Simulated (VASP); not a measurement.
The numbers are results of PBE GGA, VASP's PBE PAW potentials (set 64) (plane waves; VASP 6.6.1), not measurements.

Input for VASP

POSCAR:
```
V3Si
1
    4.6296310091     0.0000000000     0.0000000000
    0.0000000000     4.6296310091     0.0000000000
    0.0000000000     0.0000000000     4.6296310091
V Si
6 2
Direct
  0.2500000000   0.0000000000   0.5000000000
  0.5000000000   0.2500000000   0.0000000000
  0.5000000000   0.7500000000   0.0000000000
  0.7500000000   0.0000000000   0.5000000000
  0.0000000000   0.5000000000   0.7500000000
  0.0000000000   0.5000000000   0.2500000000
  0.5000000000   0.5000000000   0.5000000000
  0.0000000000   0.0000000000   0.0000000000
```

File KPOINTS:
```
Regular mesh
0
Gamma
  7 7 7
```

INCAR:
```
ALGO=Normal
EDIFF=1E-6
EDIFFG=-0.02
ENCUT=500
GGA=PE
IBRION=2
ISIF=3
ISMEAR=1
LASPH=T
LCHARG=F
LMAXMIX=4
LREAL=F
LWAVE=F
NELM=100
NSW=40
PREC=Accurate
PSTRESS=200
SIGMA=0.1
SYSTEM=V3Si
```

POTCAR, in this order: V_sv Si (PBE.64 set). Program: vasp_std.

What will the output report for the number of irreducible k-points (NKPTS), largest plane-wave count, number of space-group operations, FFT grid (NGX, NGY, NGZ)?

```json
{
 "number of irreducible k-points (NKPTS)": "20",
 "largest_plane_wave_count": "2533",
 "number_of_space_group_operations": "48",
 "FFT grid (NGX, NGY, NGZ)": "36 × 36 × 36"
}
```

The compound is V3Si in the A15 structure. This run relaxes it under an external pressure of 20 GPa. Symmetry was kept, so distortions that lower it aren't found. The run is not spin-polarised, so no magnetic state was tried.
